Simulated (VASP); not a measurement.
Data:

```xyz
2
Lattice="0.0000 3.2850 3.2850 3.2850 0.0000 3.2850 3.2850 3.2850 0.0000" Properties=species:S:1:pos:R:3 pbc="T T T"
Sn    -0.0069     0.0234     0.0049
Sn     1.6494     1.6191     1.6376
```

These are PBE GGA, VASP's PBE PAW potentials (set 64) (plane waves; VASP) values and carry that method's errors. Settings: 300 eV cut-off, 7×7×7 Γ-centred mesh, first-order Methfessel-Paxton smearing of 0.10 eV, potentials Sn_d.

At this cut-off the stress carries a Pulay error, which pulls relaxed volumes low. Energy and stress use the plane-wave basis of the starting cell.

Task: The ions, cell shape and volume are relaxed. Predict the relaxed structure.

Result: 
```xyz
2
Lattice="0.0028 3.3188 3.3164 3.3186 0.0006 3.3185 3.3191 3.3215 0.0001" Properties=species:S:1:pos:R:3 pbc="T T T"
Sn     3.3187     3.3217     0.0008
Sn     1.6605     1.6600     1.6580
```
Space group Fd-3m (227), at a tolerance of 0.03 Å.

Task: How do energy and volume change from the first to the last step?

Result: The energy (σ→0) changes by -8.3 meV/atom and the volume by +3.1 %, in 15 ionic steps.

| step | E(σ→0) (eV) | max force (eV/Å) | pressure (GPa) | volume (Å³) |
|---|---|---|---|---|
| 1 | -7.6553 | 0.349 | 1.21 | 70.90 |
| 2 | -7.6695 | 0.076 | -0.27 | 73.68 |
| 3 | -7.6710 | 0.025 | 0.07 | 72.98 |
| 4 | -7.6710 | 0.016 | 0.04 | 73.03 |
| 5 | -7.6713 | 0.030 | -0.07 | 73.20 |
| 6 | -7.6713 | 0.035 | -0.10 | 73.29 |
| 7 | -7.6716 | 0.032 | -0.02 | 73.13 |
| 8 | -7.6717 | 0.028 | 0.05 | 72.98 |
| 9 | -7.6717 | 0.020 | 0.19 | 72.68 |
| 10 | -7.6718 | 0.027 | 0.07 | 72.89 |
| 11 | -7.6719 | 0.009 | 0.02 | 72.98 |
| 12 | -7.6719 | 0.005 | 0.05 | 72.98 |
| 13 | -7.6719 | 0.009 | 0.04 | 72.98 |
| 14 | -7.6719 | 0.001 | -0.08 | 73.17 |
| 15 | -7.6719 | 0.002 | -0.03 | 73.07 |

The structure comes from a computed database's Sn entry; how it stands against other phases isn't given here. In the starting cell atoms are displaced from their ideal sites. This run relaxes it. The displaced start keeps only inversion symmetry, so the cell was free to distort away from the cubic form. The run is one of a series of settings (EDIFFG = -0.01, IBRION = 2, ISIF = 3, NSW = 50 against the base run), some of them coarse on purpose.
